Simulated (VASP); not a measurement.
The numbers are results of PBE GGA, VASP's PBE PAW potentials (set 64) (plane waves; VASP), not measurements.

VASP ran on this input.

KPOINTS:
```
Automatic mesh
0
Gamma
5 5 1
0 0 0
```

**POSCAR**
```
CaSe(100) slab
1
    4.2175117898     0.0000000000     0.0000000000
    0.0000000000     4.2175117898    -0.0000000000
   -0.0000000000    -0.0000000000    27.0415837178
Ca Se
4 4
Direct
  0.0000000000   0.5000000000   0.3345750000
  0.5000000000   0.0000000000   0.4448580000
  0.0000000000   0.5000000000   0.5551420000
  0.5000000000   0.0000000000   0.6654250000
  0.0000000000   0.5000000000   0.4448580000
  0.5000000000   0.0000000000   0.3345750000
  0.0000000000   0.5000000000   0.6654250000
  0.5000000000   0.0000000000   0.5551420000
```

### INCAR
```
SYSTEM  =  CaSe(100) slab
PREC  =  Normal; ENCUT  =  400; LREAL  =  .False.
LASPH  =  .True.
EDIFF  =  1E-5; NELM  =  100; NELMIN  =  4
ALGO  =  Normal; LMAXMIX  =  4
ISMEAR  =  0; SIGMA  =  0.05
GGA  =  PE
IBRION  =  2; NSW  =  50; ISIF  =  2
EDIFFG  =  -0.03
LWAVE  =  .True.; LCHARG  =  .False.
DIPOL  =  0.5 0.5 0.5
LDIPOL  =  .True.; IDIPOL  =  3
```

POTCAR, in this order: Ca_sv Se (PBE.64 set). Program: vasp_std.

What VASP printed:

OUTCAR:
```
 ion  position               nearest neighbor table
   1  0.000  0.500  0.335-   5 2.98   6 2.98   6 2.98   6 2.98   6 2.98
   2  0.500  0.000  0.445-   6 2.98   5 2.98   5 2.98   5 2.98   5 2.98   8 2.98
   3  0.000  0.500  0.555-   7 2.98   8 2.98   8 2.98   8 2.98   8 2.98   5 2.98
   4  0.500  0.000  0.665-   8 2.98   7 2.98   7 2.98   7 2.98   7 2.98
   5  0.000  0.500  0.445-   1 2.98   2 2.98   2 2.98   2 2.98   2 2.98   3 2.98
   6  0.500  0.000  0.335-   2 2.98   1 2.98   1 2.98   1 2.98   1 2.98
   7  0.000  0.500  0.665-   3 2.98   4 2.98   4 2.98   4 2.98   4 2.98
   8  0.500  0.000  0.555-   4 2.98   3 2.98   3 2.98   3 2.98   3 2.98   2 2.98
  LATTYP: Found a simple tetragonal cell.
 ALAT       =     4.2175117898
 C/A-ratio  =     6.4117387373
 Subroutine PRICEL returns:
 Original cell was already a primitive cell.
 Subroutine GETGRP returns: Found 16 space group operations
The static configuration has the point symmetry D_2d.
 The point group associated with its full space group is D_4h.
The dynamic configuration has the point symmetry D_2d.
 Subroutine INISYM returns: Found 16 space group operations
 Subroutine IBZKPT returns following result:
 Found      6 irreducible k-points:

 Following reciprocal coordinates:
            Coordinates               Weight
  0.000000  0.000000  0.000000      1.000000
...
```

**OSZICAR**
```
       N       E                     dE             d eps       ncg     rms          rms(c)
DAV:   1     0.483887596364E+03    0.48389E+03   -0.26507E+04   560   0.114E+03
DAV:   2     0.937702002955E+01   -0.47451E+03   -0.46714E+03   570   0.328E+02
DAV:   3    -0.346607121148E+02   -0.44038E+02   -0.43829E+02   650   0.763E+01
DAV:   4    -0.382839411509E+02   -0.36232E+01   -0.36172E+01   848   0.232E+01
DAV:   5    -0.384759744864E+02   -0.19203E+00   -0.19201E+00   728   0.399E+00    0.881E+00
DAV:   6    -0.373425029241E+02    0.11335E+01   -0.22871E+00   536   0.487E+00    0.532E+00
DAV:   7    -0.370847603553E+02    0.25774E+00   -0.16485E+00   584   0.446E+00    0.142E+00
DAV:   8    -0.370755507987E+02    0.92096E-02   -0.30243E-01   600   0.201E+00    0.406E-01
DAV:   9    -0.370713806677E+02    0.41701E-02   -0.26762E-02   672   0.549E-01    0.268E-01
DAV:  10    -0.370689350401E+02    0.24456E-02   -0.70550E-03   528   0.294E-01    0.131E-01
DAV:  11    -0.370658871250E+02    0.30479E-02   -0.62331E-03   528   0.218E-01    0.887E-02
DAV:  12    -0.370673923528E+02   -0.15052E-02   -0.22017E-03   586   0.159E-01    0.599E-02
DAV:  13    -0.370678131003E+02   -0.42075E-03   -0.52635E-04   480   0.848E-02    0.368E-02
DAV:  14    -0.370688654000E+02   -0.10523E-02   -0.39734E-04   492   0.712E-02    0.285E-02
DAV:  15    -0.370694104172E+02   -0.54502E-03   -0.11907E-04   434   0.460E-02    0.147E-02
DAV:  16    -0.370696618534E+02   -0.25144E-03   -0.35067E-05   440   0.196E-02    0.617E-03
DAV:  17    -0.370698137894E+02   -0.15194E-03   -0.17331E-05   408   0.117E-02    0.384E-03
DAV:  18    -0.370698954489E+02   -0.81660E-04   -0.13871E-05   400   0.864E-03    0.241E-03
DAV:  19    -0.370699753436E+02   -0.79895E-04   -0.64680E-06   358   0.554E-03    0.168E-03
DAV:  20    -0.370700372212E+02   -0.61878E-04   -0.68275E-06   374   0.460E-03    0.120E-03
DAV:  21    -0.370700675955E+02   -0.30374E-04   -0.25507E-06   340   0.310E-03    0.882E-04
DAV:  22    -0.370700776582E+02   -0.10063E-04   -0.10962E-06   336   0.216E-03    0.513E-04
DAV:  23    -0.370700812543E+02   -0.35961E-05   -0.55562E-07   336   0.157E-03
   1 F= -.37070081E+02 E0= -.37070081E+02  d E =-.370701E+02
       N       E                     dE             d eps       ncg     rms          rms(c)
DAV:   1    -0.370865839214E+02   -0.16506E-01   -0.29829E+00   456   0.890E+00    0.559E-01
DAV:   2    -0.370939877173E+02   -0.74038E-02   -0.11221E-01   524   0.172E+00    0.256E-01
DAV:   3    -0.370937344090E+02    0.25331E-03   -0.39706E-03   688   0.247E-01    0.143E-01
DAV:   4    -0.370935924329E+02    0.14198E-03   -0.52499E-04   560   0.118E-01    0.408E-02
DAV:   5    -0.370935941938E+02   -0.17608E-05   -0.25183E-04   584   0.567E-02    0.174E-02
DAV:   6    -0.370936020292E+02   -0.78355E-05   -0.31082E-05   472   0.201E-02
   2 F= -.37093602E+02 E0= -.37093602E+02  d E =-.235208E-01
       N       E                     dE             d eps       ncg     rms          rms(c)
DAV:   1    -0.370648941482E+02    0.28700E-01   -0.22075E+01   456   0.242E+01    0.151E+00
DAV:   2    -0.371193275390E+02   -0.54433E-01   -0.80990E-01   536   0.461E+00    0.693E-01
DAV:   3    -0.371179459170E+02    0.13816E-02   -0.29217E-02   696   0.671E-01    0.389E-01
DAV:   4    -0.371171622984E+02    0.78362E-03   -0.39285E-03   544   0.321E-01    0.115E-01
DAV:   5    -0.371173734970E+02   -0.21120E-03   -0.16888E-03   658   0.148E-01    0.434E-02
DAV:   6    -0.371174755462E+02   -0.10205E-03   -0.24442E-04   672   0.538E-02    0.336E-02
DAV:   7    -0.371176186820E+02   -0.14314E-03   -0.50604E-05   414   0.279E-02    0.127E-02
DAV:   8    -0.371178072473E+02   -0.18857E-03   -0.60320E-05   406   0.241E-02    0.769E-03
DAV:   9    -0.371179100470E+02   -0.10280E-03   -0.18087E-05   432   0.133E-02    0.334E-03
DAV:  10    -0.371179719541E+02   -0.61907E-04   -0.86937E-06   378   0.750E-03    0.270E-03
DAV:  11    -0.371180378583E+02   -0.65904E-04   -0.15476E-05   408   0.899E-03    0.141E-03
DAV:  12    -0.371180533753E+02   -0.15517E-04   -0.20678E-06   352   0.388E-03    0.890E-04
DAV:  13    -0.371180634731E+02   -0.10098E-04   -0.30247E-06   368   0.337E-03    0.400E-04
DAV:  14    -0.371180655065E+02   -0.20335E-05   -0.43178E-07   336   0.196E-03
   3 F= -.37118066E+02 E0= -.37118066E+02  d E =-.479843E-01
       N       E                     dE             d eps       ncg     rms          rms(c)
DAV:   1    -0.371178407169E+02    0.22276E-03   -0.20959E-01   468   0.239E+00    0.147E-01
DAV:   2    -0.371183631750E+02   -0.52246E-03   -0.79041E-03   536   0.457E-01    0.671E-02
DAV:   3    -0.371183465587E+02    0.16616E-04   -0.26269E-04   640   0.649E-02    0.384E-02
DAV:   4    -0.371183372532E+02    0.93055E-05   -0.36079E-05   464   0.314E-02
   4 F= -.37118337E+02 E0= -.37118337E+02  d E =-.482560E-01
       N       E                     dE             d eps       ncg     rms          rms(c)
DAV:   1    -0.371212249388E+02   -0.28784E-02   -0.11942E+00   456   0.649E+00    0.343E-01
DAV:   2    -0.371241993769E+02   -0.29744E-02   -0.42184E-02   518   0.124E+00    0.157E-01
DAV:   3    -0.371242494141E+02   -0.50037E-04   -0.13653E-03   768   0.150E-01    0.873E-02
DAV:   4    -0.371242405044E+02    0.89096E-05   -0.11540E-04   528   0.551E-02    0.277E-02
DAV:   5    -0.371242444231E+02   -0.39186E-05   -0.29077E-05   440   0.210E-02
   5 F= -.37124244E+02 E0= -.37124244E+02  d E =-.590717E-02
       N       E                     dE             d eps       ncg     rms          rms(c)
DAV:   1    -0.371138217726E+02    0.10419E-01   -0.61853E+00   456   0.148E+01    0.783E-01
DAV:   2    -0.371293048751E+02   -0.15483E-01   -0.22019E-01   518   0.282E+00    0.359E-01
DAV:   3    -0.371295584945E+02   -0.25362E-03   -0.72708E-03   760   0.349E-01    0.201E-01
DAV:   4    -0.371295036461E+02    0.54848E-04   -0.62109E-04   528   0.130E-01    0.650E-02
DAV:   5    -0.371295178434E+02   -0.14197E-04   -0.16993E-04   544   0.498E-02    0.156E-02
DAV:   6    -0.371295231012E+02   -0.52578E-05   -0.26751E-05   424   0.210E-02
   6 F= -.37129523E+02 E0= -.37129523E+02  d E =-.111858E-01
```

OUTCAR:
```
------------------------ aborting loop because EDIFF is reached ----------------------------------------
  FORCE on cell =-STRESS in cart. coord.  units (eV):
  Direction    XX          YY          ZZ          XY          YZ          ZX
  --------------------------------------------------------------------------------------
  Total       -2.1400791     -2.1400791     -0.3404784      0.0000000      0.0000000      0.0000000
  in kB       -7.1284593     -7.1284593     -1.1341107      0.0000000      0.0000000      0.0000000
  external PRESSURE =      -5.1303431 kB  Pullay stress =       0.0000000 kB
  volume of cell :      481.00
      direct lattice vectors                 reciprocal lattice vectors
     4.217511790  0.000000000  0.000000000     0.237106628  0.000000000  0.000000000
     0.000000000  4.217511790  0.000000000     0.000000000  0.237106628  0.000000000
     0.000000000  0.000000000 27.041583718     0.000000000  0.000000000  0.036980083
 POSITION                                       TOTAL-FORCE (eV/Angst)
 -----------------------------------------------------------------------------------
      4.21751      2.10876      9.13937         0.000000     -0.000000      0.018573
      2.10876      4.21751     11.99023         0.000000     -0.000000     -0.007011
      0.00000      2.10876     15.05136         0.000000     -0.000000      0.007011
      2.10876      4.21751     17.90221         0.000000      0.000000     -0.018573
      0.00000      2.10876     12.05290         0.000000     -0.000000     -0.011783
      2.10876      4.21751      8.98227         0.000000     -0.000000      0.016142
      0.00000      2.10876     18.05931         0.000000     -0.000000     -0.016142
      2.10876      4.21751     14.98869         0.000000      0.000000      0.011783
 -----------------------------------------------------------------------------------
    total drift:                                0.000000      0.000000      0.000000
  FREE ENERGIE OF THE ION-ELECTRON SYSTEM (eV)
  ---------------------------------------------------
  free  energy   TOTEN  =       -37.1295231012 eV

  energy  without entropy=      -37.1295231012  energy(sigma->0) =      -37.12952310

 reached required accuracy - stopping structural energy minimisation
```
(Selected blocks of OUTCAR.)

CONTCAR:
```
CaSe(100) slab
   1.00000000000000
     4.2175117897999996    0.0000000000000000    0.0000000000000000
     0.0000000000000000    4.2175117897999996    0.0000000000000000
     0.0000000000000000    0.0000000000000000   27.0415837177999983
  Ca              Se
     4     4
Direct
     1.0000000000000000    0.5000000000000000    0.3379748265769292
     0.5000000000000000    1.0000000000000000    0.4433995542828376
     0.0000000000000000    0.5000000000000000    0.5566004457171624
     0.5000000000000000    1.0000000000000000    0.6620251734230708
     0.0000000000000000    0.5000000000000000    0.4457171584885100
     0.5000000000000000    1.0000000000000000    0.3321652571240395
     0.0000000000000000    0.5000000000000000    0.6678347428759603
     0.5000000000000000    1.0000000000000000    0.5542828415114902
```

The cell is a thin slab with vacuum, built from CaSe (rock salt): (100) face.
